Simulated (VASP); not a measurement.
# SrCd (Pm-3m) in VASP: further runs, part 2 of 2

VASP 6.6.1. The steps go on from the part before.

## 3. Single point, r2SCAN

This run uses another cell than the first one, of 19.93 Å³/atom.

POSCAR

```
SrCd
1.0
    3.4156832683      0.0000000000      0.0000000000
    0.0000000000      3.4156832683      0.0000000000
    0.0000000000      0.0000000000      3.4156832683
Sr Cd
1 1
Direct
    0.0000000000      0.0000000000      0.0000000000
    0.5000000000      0.5000000000      0.5000000000
```

INCAR.step1

```
PREC = Accurate
ENCUT = 520
ISMEAR = -1
SIGMA = 0.05
LREAL = F
LASPH = T
NELM = 80
NBANDS = 18
GGA = PE
ALGO = Normal
EDIFF = 1E-4
LWAVE = T
LCHARG = F
```

INCAR.step2

```
PREC = Accurate
ENCUT = 520
EDIFF = 1E-6
ISMEAR = -1
SIGMA = 0.05
LREAL = F
LASPH = T
NELM = 80
ALGO = Normal
ISIF = 2
LWAVE = F
LCHARG = F
METAGGA = R2SCAN
LMIXTAU = T
NBANDS = 18
ISTART = 1
```

KPOINTS

```
regular mesh
0
Gamma
  7 7 7
```

Potentials or basis: VASP PAW PBE potentials, release 64 (Sr_sv, Cd).

On the command line:

```
$ cat potpaw_PBE.64/Sr_sv/POTCAR potpaw_PBE.64/Cd/POTCAR > POTCAR
$ cp INCAR.step1 INCAR
$ mpirun -np 1 vasp_std > vasp.out
$ cp INCAR.step2 INCAR
$ mpirun -np 1 vasp_std > vasp.out
```

OUTCAR:

```text
PREC = Accurate
   ENCUT = 520
   EDIFF = 1E-6
   ISMEAR = -1
   LREAL = F
   LASPH = T
   NELM = 80
   ISIF = 2
   METAGGA = R2SCAN
   ISTART = 1

 ion  position               nearest neighbor table
   1  0.000  0.000  0.000-   2 2.96   2 2.96   2 2.96   2 2.96   2 2.96   2 2.96   2 2.96   2 2.96

   2  0.500  0.500  0.500-   1 2.96   1 2.96   1 2.96   1 2.96   1 2.96   1 2.96   1 2.96   1 2.96

  LATTYP: Found a simple cubic cell.
 ALAT       =     3.4156832683

  Lattice vectors:

 A1 = (   3.4156832683,   0.0000000000,   0.0000000000)
 A2 = (   0.0000000000,   3.4156832683,   0.0000000000)
 A3 = (   0.0000000000,   0.0000000000,   3.4156832683)

Analysis of symmetry for initial positions (statically):
=====================================================================
 Subroutine PRICEL returns:
 Original cell was already a primitive cell.

 Routine SETGRP: Setting up the symmetry group for a
 simple cubic supercell.

 Subroutine GETGRP returns: Found 48 space group operations
 (whereof 48 operations were pure point group operations)
 out of a pool of 48 trial point group operations.

The static configuration has the point symmetry O_h .

Analysis of symmetry for dynamics (positions and initial velocities):
=====================================================================
 Subroutine PRICEL returns:
 Original cell was already a primitive cell.

 Routine SETGRP: Setting up the symmetry group for a
 simple cubic supercell.

 Subroutine GETGRP returns: Found 48 space group operations
 (whereof 48 operations were pure point group operations)
 out of a pool of 48 trial point group operations.

The dynamic configuration has the point symmetry O_h .

 Subroutine INISYM returns: Found 48 space group operations
 (whereof 48 operations are pure point group operations),
 and found     1 'primitive' translations

----------------------------------------------------------------------------------------

                                     Primitive cell
[... 103 lines left out ...]
   IALGO  =     38    algorithm
   IMIX   =      4    mixing-type and parameters
     AMIX     =   0.40;   BMIX     =  1.00
     AMIX_MAG =   1.60;   BMIX_MAG =  1.00
  volume/ion in A,a.u.               =      19.93       134.46
  Fermi-wavevector in a.u.,A,eV,Ry     =   1.342986  2.537875 24.539621  1.803611
  Thomas-Fermi vector in A             =   2.471096
   LORBIT       =      0    0 simple, 1 ext, 2 COOP (PROOUT), +10 PAW based schemes
   METAGGA = R2SCAN    functional components
   LHFCALC =     F    Hartree Fock is set to
   AEXX    =    0.0000 exact exchange contribution
   IVDW    =     0    specifies the selected vdW correction
   LEPSILON=     F    determine dielectric tensor
   LRPA    =     F    only Hartree local field effects (RPA)
 non-spin polarized calculation
  energy-cutoff  :      520.00
  volume of cell :       39.85
 maximum number of plane-waves:      1084
 NGX is ok and might be reduce to    28
   NGX = 13   NGY = 13   NGZ = 13

 number of electron      21.9999996 magnetization

 Free energy of the ion-electron system (eV)
  ---------------------------------------------------
  ext. energy  EPLUGINS =         0.00000000
  ---------------------------------------------------
  free energy    TOTEN  =       -33.73093428 eV

  energy without entropy =      -33.71069590  energy(sigma->0) =      -33.72081509

 E-fermi :   5.2384     XC(G=0): -12.1206

 val. band max:        5.2048222326   @ k =   0.4286   0.4286   0.1429
 cond. band min:       5.2652542737   @ k =   0.2857   0.2857   0.1429
 fundamental gap:      0.0604320411
 Fermi energy:         5.2383583408

 k-point     1 :       0.0000    0.0000    0.0000
  band No.  band energies     occupation
      1     -31.4140      2.00000
      2     -12.6232      2.00000
      3     -12.6232      2.00000
      4     -12.6232      2.00000
      5      -5.1810      2.00000
      6      -5.1810      2.00000
[... 397 lines left out ...]
      5      -4.6445      2.00000
      6      -4.5680      2.00000
[... 10 lines left out ...]
     17      16.0186      0.00000
     18      16.0186      0.00000

------------------------ aborting loop because EDIFF is reached ----------------------------------------

  FORCE on cell =-STRESS in cart. coord.  units (eV):
  Direction    XX          YY          ZZ          XY          YZ          ZX
  --------------------------------------------------------------------------------------
  -------------------------------------------------------------------------------------
  Total       10.1271228     10.1271228     10.1271228      0.0000000      0.0000000      0.0000000
  in kB      407.1588533    407.1588533    407.1588533      0.0000000      0.0000000      0.0000000
  external PRESSURE =     407.1588533 kB  Pullay stress =       0.0000000 kB

 VOLUME and BASIS-vectors are now :
 -----------------------------------------------------------------------------
  energy-cutoff  :      520.00
  volume of cell :       39.85
      direct lattice vectors                 reciprocal lattice vectors
     3.415683268  0.000000000  0.000000000     0.292767192  0.000000000  0.000000000
     0.000000000  3.415683268  0.000000000     0.000000000  0.292767192  0.000000000
     0.000000000  0.000000000  3.415683268     0.000000000  0.000000000  0.292767192

 POSITION                                       TOTAL-FORCE (eV/Angst)
 -----------------------------------------------------------------------------------
      0.00000      0.00000      0.00000         0.000000      0.000000      0.000000
      1.70784      1.70784      1.70784         0.000000      0.000000      0.000000
 -----------------------------------------------------------------------------------
    total drift:                                0.000000      0.000000      0.000000

  FREE ENERGIE OF THE ION-ELECTRON SYSTEM (eV)
  ---------------------------------------------------
  free  energy   TOTEN  =       -33.7309342829 eV

  energy  without entropy=      -33.7106958953  energy(sigma->0) =      -33.72081509
```

OUTCAR.step1:

```text
PREC = Accurate
   ENCUT = 520
   ISMEAR = -1
   LREAL = F
   LASPH = T
   NELM = 80
[... 633 lines left out ...]
 -----------------------------------------------------------------------------------
      0.00000      0.00000      0.00000         0.000000      0.000000      0.000000
      1.70784      1.70784      1.70784         0.000000      0.000000      0.000000
 -----------------------------------------------------------------------------------
    total drift:                                0.000000      0.000000      0.000000

  FREE ENERGIE OF THE ION-ELECTRON SYSTEM (eV)
  ---------------------------------------------------
  free  energy   TOTEN  =        -0.8278155124 eV

  energy  without entropy=       -0.8080494084  energy(sigma->0) =       -0.81793246
```

Run time: 40 s. Hardware: 1 thread of Intel Xeon 6975P-C (Granite Rapids), shared host; peak memory 0.17 GiB.

What came out:

```
Free energy            : -33.7309 eV
Pressure               : 40.7 GPa
Band gap on the k mesh : zero (bands 11 and 12 overlap by 3.28 eV)
```

Caveat: the cell stands under pressure; the PAW data sets were made with another functional, which shifts forces and pressure a little.

## 4. Single point, r2SCAN

This run uses another cell than the first one, of 23.26 Å³/atom.

POSCAR

```
SrCd
1.0
    3.5965649095      0.0000000000      0.0000000000
    0.0000000000      3.5965649095      0.0000000000
    0.0000000000      0.0000000000      3.5965649095
Sr Cd
1 1
Direct
    0.0000000000      0.0000000000      0.0000000000
    0.5000000000      0.5000000000      0.5000000000
```

INCAR.step1

```
SYSTEM = SrCd
PREC = Accurate
ENCUT = 520
ISMEAR = -1
SIGMA = 0.05
LREAL = .False.
LASPH = .True.
NELM = 60
NBANDS = 18
GGA = PE
ALGO = Normal
EDIFF = 1E-4
LWAVE = .True.
LCHARG = .False.
```

INCAR.step2

```
SYSTEM = SrCd
PREC = Accurate
ENCUT = 520
EDIFF = 1E-7
ISMEAR = -1
SIGMA = 0.05
LREAL = .False.
LASPH = .True.
NELM = 60
ALGO = Normal
ISIF = 2
LWAVE = .False.
LCHARG = .False.
METAGGA = R2SCAN
LMIXTAU = .True.
NBANDS = 18
ISTART = 1
```

KPOINTS

```
Automatic mesh
0
Gamma
  7 7 7
  0 0 0
```

On the command line:

```
$ cat potpaw_PBE.64/Sr_sv/POTCAR potpaw_PBE.64/Cd/POTCAR > POTCAR
$ cp INCAR.step1 INCAR
$ mpirun -np 1 vasp_std > vasp.out
$ cp INCAR.step2 INCAR
$ mpirun -np 1 vasp_std > vasp.out
```

Wall time 55 s (1 thread of Intel Xeon 6975P-C (Granite Rapids), shared host); peak memory 0.17 GiB.

The run converged. Its results:

```yaml
Free_energy: -34.9586 eV
Pressure: 20.3 GPa
Band_gap_on_the_k_mesh: zero (bands 11 and 12 overlap by 2.93 eV)
```

Levels at points of the mesh, in eV from the Fermi level:
```tsv
k point	band 8	band 9	band 10	band 11	band 12	band 13	band 14	band 15
(0.00, 0.00, 0.00)	-9.35	-9.35	-7.14	1.51	1.51	5.68	5.68	5.68
```

Caveat: the cell stands under pressure; the PAW data sets were made with another functional, which shifts forces and pressure a little.

## 5. Single point, r2SCAN

This run uses another cell than the first one, of 33.23 Å³/atom.

POSCAR

```
SrCd
1.0
    4.0507978208      0.0000000000      0.0000000000
    0.0000000000      4.0507978208      0.0000000000
    0.0000000000      0.0000000000      4.0507978208
Sr Cd
1 1
Direct
    0.0000000000      0.0000000000      0.0000000000
    0.5000000000      0.5000000000      0.5000000000
```

INCAR.step1

```
SYSTEM = SrCd
ALGO     = Normal         ! electronic algorithm
EDIFF    = 1E-4           ! SCF threshold, eV
ENCUT    = 520            ! plane-wave cutoff, eV
GGA      = PE             ! functional
ISMEAR   = -1             ! smearing method
LASPH    = .TRUE.         ! aspherical terms in the spheres
LCHARG   = .FALSE.        ! write CHGCAR
LREAL    = .FALSE.        ! projectors in reciprocal space
LWAVE    = .TRUE.         ! write WAVECAR
NBANDS   = 18             ! bands
NELM     = 100            ! most SCF steps
PREC     = Accurate       ! precision mode
SIGMA    = 0.05           ! smearing width, eV
```

INCAR.step2

```
SYSTEM = SrCd
ALGO     = Normal         ! electronic algorithm
EDIFF    = 1E-6           ! SCF threshold, eV
ENCUT    = 520            ! plane-wave cutoff, eV
ISIF     = 2              ! what is computed and relaxed
ISMEAR   = -1             ! smearing method
ISTART   = 1            
LASPH    = .TRUE.         ! aspherical terms in the spheres
LCHARG   = .FALSE.        ! write CHGCAR
LMIXTAU  = .TRUE.       
LREAL    = .FALSE.        ! projectors in reciprocal space
LWAVE    = .FALSE.        ! write WAVECAR
METAGGA  = R2SCAN         ! meta-GGA
NBANDS   = 18             ! bands
NELM     = 100            ! most SCF steps
PREC     = Accurate       ! precision mode
SIGMA    = 0.05           ! smearing width, eV
```

KPOINTS

```
k-points
0
G
  7 7 7
  0 0 0
```

On the command line:

```
$ cat potpaw_PBE.64/Sr_sv/POTCAR potpaw_PBE.64/Cd/POTCAR > POTCAR
$ cp INCAR.step1 INCAR
$ mpirun -np 1 vasp_std > vasp.out
$ cp INCAR.step2 INCAR
$ mpirun -np 1 vasp_std > vasp.out
```

It took 61 s on 1 thread of Intel Xeon 6975P-C (Granite Rapids), shared host; peak memory 0.18 GiB.

Results (log left out):

| Quantity | Value |
| --- | --- |
| Free energy | -35.8909 eV |
| Pressure | 0.1 GPa |
| Band gap on the k mesh | zero (bands 11 and 12 overlap by 2.24 eV) |

Levels at points of the mesh, in eV from the Fermi level:
| k point | band 7 | band 8 | band 9 | band 10 | band 11 | band 12 | band 13 | band 14 | band 15 | band 16 |
| --- | --- | --- | --- | --- | --- | --- | --- | --- | --- | --- |
| (0.00, 0.00, 0.00) | -8.81 | -8.81 | -8.81 | -5.95 | 1.64 | 1.64 | 4.16 | 4.16 | 4.16 | 5.54 |

Caveat: the PAW data sets were made with another functional, which shifts forces and pressure a little.

## 6. Summary

| cell | gap on the mesh (eV) | pressure (GPa) |
| --- | --- | --- |
| a = 3.300 Å, 2 atoms | none | 61.3 |
| a = 3.416 Å, 2 atoms | none | 40.7 |
| a = 3.597 Å, 2 atoms | none | 20.3 |
| a = 4.051 Å, 2 atoms | none | 0.1 |

Alike in all rows: task single point; level r2SCAN; potentials or basis VASP PAW PBE potentials, release 64 (Sr_sv, Cd); no spin polarisation; k mesh 7 × 7 × 7; cutoff (eV) 520; smearing fermi-dirac 0.05 eV.

Caveats: the PAW data sets were made with another functional, which shifts forces and pressure a little; the cell stands under pressure (at least some runs).

Total energies depend on the potentials used, so only differences within one code and one set of settings carry meaning.

The gap in the log of VASP goes by the Fermi energy; the results here count the filled bands.